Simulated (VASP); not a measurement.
# TiZn (Pm-3m) in VASP: single point with r2SCAN

Aim: the single point of TiZn with r2SCAN.

Program: VASP 6.6.1. These are calculated values, not measurements. Logs are shortened: lines on timing, memory, paths and dates and some standing lists are left out, and cuts for length are marked.

**1. The cell of the first run**

Symmetry: Pm-3m, No. 221, cubic system. The conventional cell has a = 3.079 Å, b = 3.079 Å, c = 3.079 Å, α = 90.00°, β = 90.00°, γ = 90.00°. Within 3.5 Å of Zn (site symmetry m-3m) lie 8 Ti at 2.67 Å and 6 Zn at 3.08 Å. Within 3.5 Å of Ti (site symmetry m-3m) lie 8 Zn at 2.67 Å and 6 Ti at 3.08 Å.

**2. Single point, r2SCAN**

POSCAR reads:

```
TiZn
1.0
    3.0793730000      0.0000000000      0.0000000000
    0.0000000000      3.0793730000      0.0000000000
    0.0000000000      0.0000000000      3.0793730000
Zn Ti
1 1
Direct
    0.5000000000      0.5000000000      0.5000000000
    0.0000000000      0.0000000000      0.0000000000
```

INCAR.step1 reads:

```
PREC = Accurate ; ENCUT = 550
ISMEAR = 0 ; SIGMA = 0.0318
LREAL = F ; LASPH = T
NELM = 120 ; NBANDS = 19
GGA = PE ; ALGO = Normal
EDIFF = 1E-5 ; LWAVE = T
LCHARG = F ; GGA_COMPAT = F
```

INCAR.step2 reads:

```
PREC = Accurate ; ENCUT = 550
EDIFF = 1E-6 ; ISMEAR = 0
SIGMA = 0.0318 ; LREAL = F
LASPH = T ; NELM = 120
ALGO = Normal ; ISIF = 2
LWAVE = F ; LCHARG = F
METAGGA = R2SCAN ; LMIXTAU = T
NBANDS = 19 ; ISTART = 1
GGA_COMPAT = F
```

KPOINTS reads:

```
Automatic mesh
0
Gamma
  8 8 8
```

Potentials or basis: VASP PAW PBE potentials, release 64 (Zn, Ti_sv).

Launch:

```sh
> cat potpaw_PBE.64/Zn/POTCAR potpaw_PBE.64/Ti_sv/POTCAR > POTCAR
> cp INCAR.step1 INCAR
> mpirun -np 1 vasp_std > vasp.out
> cp INCAR.step2 INCAR
> mpirun -np 1 vasp_std > vasp.out
```

OUTCAR:

```text
PREC = Accurate
   ENCUT = 550
   EDIFF = 1E-6
   ISMEAR = 0
   LREAL = F
   LASPH = T
   NELM = 120
   ISIF = 2
   METAGGA = R2SCAN
   ISTART = 1

 ion  position               nearest neighbor table
   1  0.500  0.500  0.500-   2 2.67   2 2.67   2 2.67   2 2.67   2 2.67   2 2.67   2 2.67   2 2.67

   2  0.000  0.000  0.000-   1 2.67   1 2.67   1 2.67   1 2.67   1 2.67   1 2.67   1 2.67   1 2.67

  LATTYP: Found a simple cubic cell.
 ALAT       =     3.0793730000

  Lattice vectors:

 A1 = (   3.0793730000,   0.0000000000,   0.0000000000)
 A2 = (   0.0000000000,   3.0793730000,   0.0000000000)
 A3 = (   0.0000000000,   0.0000000000,   3.0793730000)

Analysis of symmetry for initial positions (statically):
=====================================================================
 Subroutine PRICEL returns:
 Original cell was already a primitive cell.

 Routine SETGRP: Setting up the symmetry group for a
 simple cubic supercell.

 Subroutine GETGRP returns: Found 48 space group operations
 (whereof 48 operations were pure point group operations)
 out of a pool of 48 trial point group operations.

The static configuration has the point symmetry O_h .

Analysis of symmetry for dynamics (positions and initial velocities):
=====================================================================
 Subroutine PRICEL returns:
 Original cell was already a primitive cell.

 Routine SETGRP: Setting up the symmetry group for a
 simple cubic supercell.

 Subroutine GETGRP returns: Found 48 space group operations
 (whereof 48 operations were pure point group operations)
 out of a pool of 48 trial point group operations.

The dynamic configuration has the point symmetry O_h .

 Subroutine INISYM returns: Found 48 space group operations
 (whereof 48 operations are pure point group operations),
 and found     1 'primitive' translations

----------------------------------------------------------------------------------------

                                     Primitive cell

  volume of cell :      29.2003

  direct lattice vectors                    reciprocal lattice vectors
     3.079373000  0.000000000  0.000000000     0.324741433  0.000000000  0.000000000
     0.000000000  3.079373000  0.000000000     0.000000000  0.324741433  0.000000000
     0.000000000  0.000000000  3.079373000     0.000000000  0.000000000  0.324741433

  length of vectors
     3.079373000  3.079373000  3.079373000     0.324741433  0.324741433  0.324741433

  position of ions in fractional coordinates (direct lattice)
     0.500000000  0.500000000  0.500000000
     0.000000000  0.000000000  0.000000000

  ion indices of the primitive-cell ions
   primitive index   ion index
                 1           1
                 2           2

----------------------------------------------------------------------------------------

 KPOINTS: Automatic mesh

Automatic generation of k-mesh.
 Grid dimensions read from file:
 generate k-points for:    8    8    8

 Generating k-lattice:

  Cartesian coordinates                     Fractional coordinates (reciprocal lattice)
     0.040592679  0.000000000  0.000000000     0.125000000  0.000000000  0.000000000
     0.000000000  0.040592679  0.000000000     0.000000000  0.125000000  0.000000000
     0.000000000  0.000000000  0.040592679     0.000000000  0.000000000  0.125000000

  Length of vectors
     0.040592679  0.040592679  0.040592679

  Shift w.r.t. Gamma in fractional coordinates (k-lattice)
     0.000000000  0.000000000  0.000000000

 Subroutine IBZKPT returns following result:
 ===========================================

 Found     35 irreducible k-points:

 Following reciprocal coordinates:
            Coordinates               Weight
  0.000000  0.000000  0.000000      1.000000
  0.125000  0.000000  0.000000      6.000000
  0.250000  0.000000  0.000000      6.000000
  0.375000  0.000000  0.000000      6.000000
  0.500000  0.000000  0.000000      3.000000
  0.125000  0.125000  0.000000     12.000000
[... 16 lines left out ...]
  0.375000  0.375000  0.125000     24.000000
  0.500000  0.375000  0.125000     24.000000
 [... further k-points ...]
   k-points           NKPTS =     35   k-points in BZ     NKDIM =     35   number of bands    NBANDS=     19
   number of dos      NEDOS =    301   number of ions     NIONS =      2
   total plane-waves  NPLWV =  13824
   dimension x,y,z NGX =    24 NGY =   24 NGZ =   24
   dimension x,y,z NGXF=    48 NGYF=   48 NGZF=   48
   ions per type =               1   1
   NGX,Y,Z   is equivalent  to a cutoff of  12.96, 12.96, 12.96 a.u.
   NGXF,Y,Z  is equivalent  to a cutoff of  25.91, 25.91, 25.91 a.u.
 SYSTEM =  unknown system
   PREC   = accura    normal or accurate (medium, high low for compatibility)
   ISTART =      1    job   : 0-new  1-cont  2-samecut
   ICHARG =      0    charge: 1-file 2-atom 10-const
   ISPIN  =      1    spin polarized calculation?
   LNONCOLLINEAR =      F non collinear calculations
   LSORBIT =      F    spin-orbit coupling
   LASPH  =      T    aspherical Exc in radial PAW
   ENCUT  =  550.0 eV  40.42 Ry    6.36 a.u.   5.89  5.89  5.89*2*pi/ulx,y,z
   NELM   =    120;   NELMIN=  2; NELMDL=  0     # of ELM steps
   EDIFF  = 0.1E-05   stopping-criterion for ELM
   LREAL  =      F    real-space projection
   EDIFFG = 0.1E-04   stopping-criterion for IOM
   NSW    =      0    number of steps for IOM
   IBRION =     -1    ionic relax: 0-MD 1-quasi-New 2-CG
   NFREE  =      0    steps in history (QN), initial steepest desc. (CG)
   ISIF   =      2    stress and relaxation
   ISYM   =      2    0-nonsym 1-usesym 2-fastsym
   POTIM  = 0.5000    time-step for ionic-motion
   TEBEG  =    0.0;   TEEND  =   0.0 temperature during run
   PSTRESS=    0.0 pullay stress
   NELECT =      24.0000    total number of electrons
   NUPDOWN=      -1.0000    fix difference up-down
   EMIN   =  10.00;   EMAX   =-10.00  energy-range for DOS
   EFERMI =   0.00;   METHOD = LEGACY
   ISMEAR =     0;   SIGMA  =   0.03  broadening in eV -4-tet -1-fermi 0-gaus
   EFERMI_NEDOS =   21; number of points for ismear=-14 and -15
   IALGO  =     38    algorithm
   IMIX   =      4    mixing-type and parameters
     AMIX     =   0.40;   BMIX     =  1.00
     AMIX_MAG =   1.60;   BMIX_MAG =  1.00
  volume/ion in A,a.u.               =      14.60        98.53
  Fermi-wavevector in a.u.,A,eV,Ry     =   1.533497  2.897889 31.995640  2.351613
  Thomas-Fermi vector in A             =   2.640556
   LORBIT       =      0    0 simple, 1 ext, 2 COOP (PROOUT), +10 PAW based schemes
   METAGGA = R2SCAN    functional components
   LHFCALC =     F    Hartree Fock is set to
   AEXX    =    0.0000 exact exchange contribution
   IVDW    =     0    specifies the selected vdW correction
   LEPSILON=     F    determine dielectric tensor
   LRPA    =     F    only Hartree local field effects (RPA)
 non-spin polarized calculation
 Gauss-broadening in eV      SIGMA  =   0.03
  energy-cutoff  :      550.00
  volume of cell :       29.20
 maximum number of plane-waves:       876
 NGX is ok and might be reduce to    24
   NGX = 11   NGY = 11   NGZ = 11

 number of electron      23.9999985 magnetization

 Free energy of the ion-electron system (eV)
  ---------------------------------------------------
  ext. energy  EPLUGINS =         0.00000000
  ---------------------------------------------------
  free energy    TOTEN  =       -22.29660495 eV

  energy without entropy =      -22.29625447  energy(sigma->0) =      -22.29642971

 E-fermi :   6.6640     XC(G=0): -13.1809

 val. band max:        6.6491438633   @ k =   0.5000   0.2500   0.0000
 cond. band min:       6.7174838107   @ k =   0.5000   0.5000   0.1250
 fundamental gap:      0.0683399473
 Fermi energy:         6.6640035708

 k-point     1 :       0.0000    0.0000    0.0000
  band No.  band energies     occupation
      1     -52.6241      2.00000
      2     -27.7322      2.00000
      3     -27.7322      2.00000
      4     -27.7322      2.00000
      5      -2.6183      2.00000
      6      -1.2865      2.00000
[... 11 lines left out ...]
     18      13.5645      0.00000
     19      19.8637      0.00000

 k-point     2 :       0.1250    0.0000    0.0000
  band No.  band energies     occupation
      1     -52.6207      2.00000
      2     -27.7681      2.00000
      3     -27.7293      2.00000
      4     -27.7293      2.00000
      5      -2.3319      2.00000
      6      -1.2583      2.00000
[... 11 lines left out ...]
     18      14.2303      0.00000
     19      19.6433      0.00000

 k-point     3 :       0.2500    0.0000    0.0000
  band No.  band energies     occupation
      1     -52.6124      2.00000
      2     -27.8539      2.00000
      3     -27.7224      2.00000
      4     -27.7224      2.00000
      5      -1.5829      2.00000
      6      -1.1894      2.00000
[... 11 lines left out ...]
     18      15.7898      0.00000
     19      19.0741      0.00000

 k-point     4 :       0.3750    0.0000    0.0000
  band No.  band energies     occupation
      1     -52.6042      2.00000
      2     -27.9387      2.00000
      3     -27.7154      2.00000
      4     -27.7154      2.00000
      5      -1.1532      2.00000
      6      -1.1195      2.00000
[... 11 lines left out ...]
     18      17.7806      0.00000
     19      18.4738      0.00000

 k-point     5 :       0.5000    0.0000    0.0000
  band No.  band energies     occupation
      1     -52.6008      2.00000
      2     -27.9735      2.00000
      3     -27.7125      2.00000
      4     -27.7125      2.00000
      5      -1.0903      2.00000
      6      -1.0765      2.00000
[... 11 lines left out ...]
     18      19.5102      0.00000
     19      19.5102      0.00000
[... 334 lines left out ...]
      2     -27.9175      2.00000
      3     -27.8262      2.00000
      4     -27.7378      2.00000
      5      -1.0594      2.00000
      6      -1.0280      2.00000
[... 11 lines left out ...]
     18      16.2583      0.00000
     19      17.6072      0.00000

 k-point    22 :       0.5000    0.2500    0.1250
  band No.  band energies     occupation
      1     -52.5865      2.00000
      2     -27.9508      2.00000
      3     -27.8222      2.00000
      4     -27.7346      2.00000
      5      -1.0676      2.00000
      6      -1.0319      2.00000
[... 11 lines left out ...]
     18      16.4336      0.00000
     19      16.8756      0.00000

 k-point    23 :       0.3750    0.3750    0.1250
  band No.  band energies     occupation
      1     -52.5820      2.00000
      2     -27.9078      2.00000
      3     -27.9038      2.00000
      4     -27.7299      2.00000
      5      -1.1517      2.00000
      6      -1.0547      2.00000
[... 11 lines left out ...]
     18      15.4783      0.00000
     19      16.8980      0.00000

 k-point    24 :       0.5000    0.3750    0.1250
  band No.  band energies     occupation
      1     -52.5787      2.00000
      2     -27.9385      2.00000
      3     -27.9010      2.00000
      4     -27.7266      2.00000
      5      -1.1931      2.00000
      6      -1.0617      2.00000
[... 11 lines left out ...]
     18      14.4856      0.00000
     19      17.2845      0.00000

 [... further k-points ...]
[... 5 lines left out ...]
  --------------------------------------------------------------------------------------
  -------------------------------------------------------------------------------------
  Total        1.1145458      1.1145458      1.1145458     -0.0000000     -0.0000000     -0.0000000
  in kB       61.1535429     61.1535429     61.1535429     -0.0000000     -0.0000000     -0.0000000
  external PRESSURE =      61.1535429 kB  Pullay stress =       0.0000000 kB

 VOLUME and BASIS-vectors are now :
 -----------------------------------------------------------------------------
  energy-cutoff  :      550.00
  volume of cell :       29.20
      direct lattice vectors                 reciprocal lattice vectors
     3.079373000  0.000000000  0.000000000     0.324741433  0.000000000  0.000000000
     0.000000000  3.079373000  0.000000000     0.000000000  0.324741433  0.000000000
     0.000000000  0.000000000  3.079373000     0.000000000  0.000000000  0.324741433

 POSITION                                       TOTAL-FORCE (eV/Angst)
 -----------------------------------------------------------------------------------
      1.53969      1.53969      1.53969         0.000000      0.000000      0.000000
      0.00000      0.00000      0.00000         0.000000      0.000000      0.000000
 -----------------------------------------------------------------------------------
    total drift:                                0.000000      0.000000     -0.000000

  FREE ENERGIE OF THE ION-ELECTRON SYSTEM (eV)
  ---------------------------------------------------
  free  energy   TOTEN  =       -22.2966049501 eV

  energy  without entropy=      -22.2962544656  energy(sigma->0) =      -22.29642971
```

It took 61 s on 1 thread of Intel Xeon 8481C, shared host; peak memory 0.15 GiB.

Results:

* Free energy: -22.2966 eV
* Pressure: 6.1 GPa
* Band gap on the k mesh: zero (bands 12 and 13 overlap by 0.27 eV)

Levels at points of the mesh, in eV from the Fermi level:
| k point | band 8 | band 9 | band 10 | band 11 | band 12 | band 13 | band 14 | band 15 | band 16 | band 17 |
| --- | --- | --- | --- | --- | --- | --- | --- | --- | --- | --- |
| (0.00, 0.00, 0.00) | -7.35 | -7.35 | -7.35 | -0.70 | -0.70 | 2.53 | 2.53 | 2.53 | 6.90 | 6.90 |
| (0.50, 0.00, 0.00) | -7.46 | -7.29 | -4.90 | -4.71 | -0.55 | 0.72 | 0.72 | 2.51 | 3.64 | 11.56 |
| (0.50, 0.50, 0.00) | -7.56 | -7.10 | -4.00 | -0.98 | -0.98 | -0.29 | 1.71 | 1.71 | 3.14 | 6.15 |
| (0.50, 0.50, 0.50) | -7.09 | -7.09 | -2.58 | -2.58 | -2.58 | 2.52 | 3.21 | 3.21 | 6.03 | 6.03 |

Caveat: the cell stands under pressure; the PAW data sets were made with another functional, which shifts forces and pressure a little.

The gap in the log of VASP goes by the Fermi energy; the results here count the filled bands.